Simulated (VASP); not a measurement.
# GePd (Pnma) in VASP: relaxation of cell and atoms with PBE

Aim: the relaxation of cell and atoms of GePd with PBE.

Everything below comes from runs of VASP 6.6.1. Logs are shortened: lines on timing, memory, paths and dates and some standing lists are left out, and cuts for length are marked.

### Step 1. Starting point

It takes space group Pnma (No. 62, orthorhombic). The conventional cell has a = 5.930 Å, b = 3.524 Å, c = 6.386 Å, α = 90.00°, β = 90.00°, γ = 90.00°. Around Ge (site symmetry m) lie 6 Pd at 2.52 to 2.66 Å. Around Pd (site symmetry m) lie 6 Ge at 2.52 to 2.66 Å.

The cell was built by a generator and needn't be a form met in nature.

### Step 2. Relaxation of cell and atoms, PBE

File INCAR:

```
ALGO = Normal
EDIFF = 1E-6
EDIFFG = -0.01
ENCUT = 520
GGA = PE
IBRION = 2
ISIF = 3
ISMEAR = 0
KPAR = 4
LASPH = True
LCHARG = False
LREAL = False
LWAVE = False
NELM = 120
NSW = 90
PREC = Accurate
SIGMA = 0.1
```

File KPOINTS:

```
k-points
0
Gamma
  6 8 6
```

File POSCAR:

```
GePd
1.0
    5.9300000000      0.0000000000      0.0000000000
    0.0000000000      3.5240000000      0.0000000000
    0.0000000000      0.0000000000      6.3860000000
Ge Pd
4 4
Direct
    0.1893760500      0.2500000000      0.5725023500
    0.3106239500      0.7500000000      0.0725023500
    0.8106239500      0.7500000000      0.4274976500
    0.6893760500      0.2500000000      0.9274976500
    0.5035413200      0.2500000000      0.3072345800
    0.9964586800      0.7500000000      0.8072345800
    0.4964586800      0.7500000000      0.6927654200
    0.0035413200      0.2500000000      0.1927654200
```

Potentials or basis: VASP PAW PBE potentials, release 64 (Ge_d, Pd).

Run with:

```console
$ cat potpaw_PBE.64/Ge_d/POTCAR potpaw_PBE.64/Pd/POTCAR > POTCAR
$ mpirun -np 4 vasp_std > vasp.out
```

OUTCAR:

```text
EDIFF = 1E-6
   EDIFFG = -0.01
   ENCUT = 520
   GGA = PE
   IBRION = 2
   ISIF = 3
   ISMEAR = 0
   LASPH = True
   LREAL = False
   NELM = 120
   NSW = 90
   PREC = Accurate

 ion  position               nearest neighbor table
   1  0.189  0.250  0.573-   5 2.52   6 2.58   6 2.58   7 2.65   7 2.65   8 2.66
   2  0.311  0.750  0.073-   6 2.52   5 2.58   5 2.58   8 2.65   8 2.65   7 2.66
   3  0.811  0.750  0.427-   7 2.52   8 2.58   8 2.58   5 2.65   5 2.65   6 2.66
   4  0.689  0.250  0.927-   8 2.52   7 2.58   7 2.58   6 2.65   6 2.65   5 2.66
   5  0.504  0.250  0.307-   1 2.52   2 2.58   2 2.58   3 2.65   3 2.65   4 2.66   7 3.03   7 3.03
                             8 3.05   8 3.05
   6  0.996  0.750  0.807-   2 2.52   1 2.58   1 2.58   4 2.65   4 2.65   3 2.66   8 3.03   8 3.03
                             7 3.05   7 3.05
   7  0.496  0.750  0.693-   3 2.52   4 2.58   4 2.58   1 2.65   1 2.65   2 2.66   5 3.03   5 3.03
                             6 3.05   6 3.05
   8  0.004  0.250  0.193-   4 2.52   3 2.58   3 2.58   2 2.65   2 2.65   1 2.66   6 3.03   6 3.03
                             5 3.05   5 3.05

  LATTYP: Found a simple orthorhombic cell.
 ALAT       =     3.5240000000
 B/A-ratio  =     1.6827468785
 C/A-ratio  =     1.8121452894

  Lattice vectors:

 A1 = (   0.0000000000,  -3.5240000000,   0.0000000000)
 A2 = (   5.9300000000,   0.0000000000,   0.0000000000)
 A3 = (   0.0000000000,   0.0000000000,   6.3860000000)

Analysis of symmetry for initial positions (statically):
=====================================================================
 Subroutine PRICEL returns:
 Original cell was already a primitive cell.

 Routine SETGRP: Setting up the symmetry group for a
 simple orthorhombic supercell.

 Subroutine GETGRP returns: Found  8 space group operations
 (whereof  2 operations were pure point group operations)
 out of a pool of  8 trial point group operations.

The static configuration has the point symmetry S_2 .
 The point group associated with its full space group is D_2h.

Analysis of symmetry for dynamics (positions and initial velocities):
=====================================================================
 Subroutine PRICEL returns:
 Original cell was already a primitive cell.

 Routine SETGRP: Setting up the symmetry group for a
 simple orthorhombic supercell.

 Subroutine GETGRP returns: Found  8 space group operations
 (whereof  2 operations were pure point group operations)
 out of a pool of  8 trial point group operations.

The dynamic configuration has the point symmetry S_2 .
 The point group associated with its full space group is D_2h.

 Subroutine INISYM returns: Found  8 space group operations
 (whereof  2 operations are pure point group operations),
 and found     1 'primitive' translations

----------------------------------------------------------------------------------------

                                     Primitive cell

  volume of cell :     133.4503

  direct lattice vectors                    reciprocal lattice vectors
     5.930000000  0.000000000  0.000000000     0.168634064  0.000000000  0.000000000
     0.000000000  3.524000000  0.000000000     0.000000000  0.283768445  0.000000000
     0.000000000  0.000000000  6.386000000     0.000000000  0.000000000  0.156592546

  length of vectors
     5.930000000  3.524000000  6.386000000     0.168634064  0.283768445  0.156592546

  position of ions in fractional coordinates (direct lattice)
     0.189376050  0.250000000  0.572502350
     0.310623950  0.750000000  0.072502350
     0.810623950  0.750000000  0.427497650
     0.689376050  0.250000000  0.927497650
     0.503541320  0.250000000  0.307234580
     0.996458680  0.750000000  0.807234580
     0.496458680  0.750000000  0.692765420
     0.003541320  0.250000000  0.192765420

  ion indices of the primitive-cell ions
   primitive index   ion index
                 1           1
                 2           2
                 3           3
                 4           4
                 5           5
                 6           6
                 7           7
                 8           8

----------------------------------------------------------------------------------------

 KPOINTS: k-points

Automatic generation of k-mesh.
 Grid dimensions read from file:
 generate k-points for:    6    8    6

 Generating k-lattice:

  Cartesian coordinates                     Fractional coordinates (reciprocal lattice)
     0.028105677  0.000000000  0.000000000     0.166666667  0.000000000  0.000000000
     0.000000000  0.035471056  0.000000000     0.000000000  0.125000000  0.000000000
     0.000000000  0.000000000  0.026098758     0.000000000  0.000000000  0.166666667

  Length of vectors
     0.028105677  0.035471056  0.026098758

  Shift w.r.t. Gamma in fractional coordinates (k-lattice)
     0.000000000  0.000000000  0.000000000

 Subroutine IBZKPT returns following result:
 ===========================================

 Found     80 irreducible k-points:

 Following reciprocal coordinates:
            Coordinates               Weight
  0.000000  0.000000  0.000000      1.000000
  0.166667  0.000000  0.000000      2.000000
  0.333333  0.000000  0.000000      2.000000
  0.500000  0.000000  0.000000      1.000000
  0.000000  0.125000  0.000000      2.000000
  0.166667  0.125000  0.000000      4.000000
[... 16 lines left out ...]
  0.333333  0.000000  0.166667      4.000000
  0.500000  0.000000  0.166667      2.000000
 [... further k-points ...]
   k-points           NKPTS =     80   k-points in BZ     NKDIM =     80   number of bands    NBANDS=     57
   number of dos      NEDOS =    301   number of ions     NIONS =      8
   total plane-waves  NPLWV =  64512
   dimension x,y,z NGX =    48 NGY =   28 NGZ =   48
   dimension x,y,z NGXF=    96 NGYF=   56 NGZF=   96
   ions per type =               4   4
   NGX,Y,Z   is equivalent  to a cutoff of  13.46, 13.21, 12.50 a.u.
   NGXF,Y,Z  is equivalent  to a cutoff of  26.91, 26.42, 24.99 a.u.
 SYSTEM =  unknown system
   PREC   = accura    normal or accurate (medium, high low for compatibility)
   ISTART =      0    job   : 0-new  1-cont  2-samecut
   ICHARG =      2    charge: 1-file 2-atom 10-const
   ISPIN  =      1    spin polarized calculation?
   LNONCOLLINEAR =      F non collinear calculations
   LSORBIT =      F    spin-orbit coupling
   LASPH  =      T    aspherical Exc in radial PAW
   ENCUT  =  520.0 eV  38.22 Ry    6.18 a.u.  11.03  6.55 11.87*2*pi/ulx,y,z
   NELM   =    120;   NELMIN=  2; NELMDL= -5     # of ELM steps
   EDIFF  = 0.1E-05   stopping-criterion for ELM
   LREAL  =      F    real-space projection
   EDIFFG = -.1E-01   stopping-criterion for IOM
   NSW    =     90    number of steps for IOM
   IBRION =      2    ionic relax: 0-MD 1-quasi-New 2-CG
   NFREE  =      1    steps in history (QN), initial steepest desc. (CG)
   ISIF   =      3    stress and relaxation
   ISYM   =      2    0-nonsym 1-usesym 2-fastsym
   POTIM  = 0.5000    time-step for ionic-motion
   TEBEG  =    0.0;   TEEND  =   0.0 temperature during run
   PSTRESS=    0.0 pullay stress
   NELECT =      96.0000    total number of electrons
   NUPDOWN=      -1.0000    fix difference up-down
   EMIN   =  10.00;   EMAX   =-10.00  energy-range for DOS
   EFERMI =   0.00;   METHOD = LEGACY
   ISMEAR =     0;   SIGMA  =   0.10  broadening in eV -4-tet -1-fermi 0-gaus
   EFERMI_NEDOS =   21; number of points for ismear=-14 and -15
   IALGO  =     38    algorithm
   IMIX   =      4    mixing-type and parameters
     AMIX     =   0.40;   BMIX     =  1.00
     AMIX_MAG =   1.60;   BMIX_MAG =  1.00
  volume/ion in A,a.u.               =      16.68       112.57
  Fermi-wavevector in a.u.,A,eV,Ry     =   1.466872  2.771985 29.275819  2.151712
  Thomas-Fermi vector in A             =   2.582557
   LORBIT       =      0    0 simple, 1 ext, 2 COOP (PROOUT), +10 PAW based schemes
   GGA     = PE    functional components
   LHFCALC =     F    Hartree Fock is set to
   AEXX    =    0.0000 exact exchange contribution
   IVDW    =     0    specifies the selected vdW correction
   LEPSILON=     F    determine dielectric tensor
   LRPA    =     F    only Hartree local field effects (RPA)
 conjugate gradient relaxation of ions
 non-spin polarized calculation
 Gauss-broadening in eV      SIGMA  =   0.10
  energy-cutoff  :      520.00
  volume of cell :      133.45
 maximum number of plane-waves:      3626
 NGX is ok and might be reduce to    48
   NGX = 23   NGY = 13   NGZ = 23

--------------------------------------- Ionic step        1  -------------------------------------------

 number of electron      95.9999939 magnetization

 Free energy of the ion-electron system (eV)
  ---------------------------------------------------
  ext. energy  EPLUGINS =         0.00000000
  ---------------------------------------------------
  free energy    TOTEN  =       -42.53415429 eV

  energy without entropy =      -42.52359866  energy(sigma->0) =      -42.52887648

------------------------ aborting loop because EDIFF is reached ----------------------------------------

  FORCE on cell =-STRESS in cart. coord.  units (eV):
  Direction    XX          YY          ZZ          XY          YZ          ZX
  --------------------------------------------------------------------------------------
  -------------------------------------------------------------------------------------
  Total       -0.7943822     -0.4401195     -0.1652015     -0.0000000      0.0000000      0.0000000
  in kB       -9.5371936     -5.2839859     -1.9833762     -0.0000000      0.0000000      0.0000000
  external PRESSURE =      -5.6015186 kB  Pullay stress =       0.0000000 kB
[... 107 lines left out ...]
  FREE ENERGIE OF THE ION-ELECTRON SYSTEM (eV)
  ---------------------------------------------------
  free  energy   TOTEN  =       -42.5388934762 eV

  energy  without entropy=      -42.5284419444  energy(sigma->0) =      -42.53366771

[... ionic steps 4 to 13 ...]

--------------------------------------- Ionic step       14  -------------------------------------------

 number of electron      95.9999979 magnetization

------------------------ aborting loop because EDIFF is reached ----------------------------------------
[... 79 lines left out ...]
--------------------------------------- Ionic step       16  -------------------------------------------

 number of electron      95.9999984 magnetization

 Free energy of the ion-electron system (eV)
  ---------------------------------------------------
  ext. energy  EPLUGINS =         0.00000000
  ---------------------------------------------------
  free energy    TOTEN  =       -42.54811284 eV

  energy without entropy =      -42.53885023  energy(sigma->0) =      -42.54348153

 E-fermi :   8.6367     XC(G=0): -12.1195

 val. band max:        8.6161027094   @ k =   0.0000   0.3750   0.1667
 cond. band min:       8.6528511945   @ k =   0.5000   0.2500   0.5000
 fundamental gap:      0.0367484851
 Fermi energy:         8.6366522651

 k-point     1 :       0.0000    0.0000    0.0000
  band No.  band energies     occupation
      1     -16.3067      2.00000
      2     -16.3030      2.00000
      3     -16.2938      2.00000
      4     -16.2905      2.00000
      5     -16.2666      2.00000
      6     -16.2640      2.00000
[... 1429 lines left out ...]
     56      12.7997      0.00000
     57      14.2027      0.00000

 [... further k-points ...]

------------------------ aborting loop because EDIFF is reached ----------------------------------------

  FORCE on cell =-STRESS in cart. coord.  units (eV):
  Direction    XX          YY          ZZ          XY          YZ          ZX
  --------------------------------------------------------------------------------------
  -------------------------------------------------------------------------------------
  Total       -0.0504144     -0.0250033     -0.0674909     -0.0000000      0.0000000      0.0000000
  in kB       -0.6086297     -0.3018529     -0.8147866     -0.0000000      0.0000000      0.0000000
  external PRESSURE =      -0.5750898 kB  Pullay stress =       0.0000000 kB
[... 23 lines left out ...]
  FREE ENERGIE OF THE ION-ELECTRON SYSTEM (eV)
  ---------------------------------------------------
  free  energy   TOTEN  =       -42.5481128409 eV

  energy  without entropy=      -42.5388502285  energy(sigma->0) =      -42.54348153

 reached required accuracy - stopping structural energy minimisation
```

Run time: 9.3 min. Hardware: 4 MPI ranks of Intel Xeon 6975P-C (Granite Rapids), shared host; peak memory 0.57 GiB.

Results:

```
Free energy                            : -42.5481 eV
Relaxed volume                         : 16.59 Å³/atom
Relaxed cell                           : a = 5.867 Å, b = 3.554 Å, c = 6.365 Å, α = 90.00°, β = 90.00°, γ = 90.00°
Space group after relaxing (to 0.05 Å) : Pnma (No. 62)
Energy gained by relaxing              : 1.7 meV/atom
Ionic steps                            : 16
Pressure after relaxing                : -0.1 GPa
Largest force after relaxing           : 0.008 eV/Å
Band gap on the k mesh                 : none (metal or under the smearing width)
```

Forces in eV/Å, atoms in the order of the input:
```
Ge   0.008  0.000 -0.001
Ge  -0.008  0.000 -0.001
Ge  -0.008  0.000  0.001
Ge   0.008  0.000  0.001
Pd  -0.002  0.000 -0.001
Pd   0.002  0.000 -0.001
Pd   0.002  0.000  0.001
Pd  -0.002  0.000  0.001
```

Step by step:
```
step  energy change (eV)  largest force (eV/Å)  pressure (GPa)  volume (Å³)
   1              0.0000                0.1380           -0.56       133.45
   2             -0.0047                0.1059            0.48       132.33
   3             -0.0047                0.1040            0.62       132.26
   4             -0.0085                0.0592            0.42       132.39
   5             -0.0105                0.0567            0.19       132.57
   6             -0.0118                0.0313           -0.20       132.90
   7             -0.0120                0.0190           -0.33       133.05
   8             -0.0128                0.0328           -0.15       132.79
   9             -0.0130                0.0457            0.05       132.61
  10             -0.0130                0.0437           -0.01       132.64
  11             -0.0130                0.0438            0.10       132.63
  12             -0.0133                0.0395            0.04       132.65
  13             -0.0136                0.0307           -0.04       132.70
  14             -0.0139                0.0147            0.01       132.62
  15             -0.0139                0.0117            0.06       132.58
  16             -0.0140                0.0085           -0.06       132.71
```

Final structure:
```yaml
crystal:
  lattice:
    - [5.86688, 0.00000, 0.00000]
    - [0.00000, 3.55378, 0.00000]
    - [0.00000, 0.00000, 6.36524]
  atoms:
    - { symbol: Ge, position: [0.18507, 0.25000, 0.57639] }
    - { symbol: Ge, position: [0.31493, 0.75000, 0.07639] }
    - { symbol: Ge, position: [0.81493, 0.75000, 0.42361] }
    - { symbol: Ge, position: [0.68507, 0.25000, 0.92361] }
    - { symbol: Pd, position: [0.50398, 0.25000, 0.31005] }
    - { symbol: Pd, position: [0.99602, 0.75000, 0.81005] }
    - { symbol: Pd, position: [0.49602, 0.75000, 0.68995] }
    - { symbol: Pd, position: [0.00398, 0.25000, 0.18995] }
```
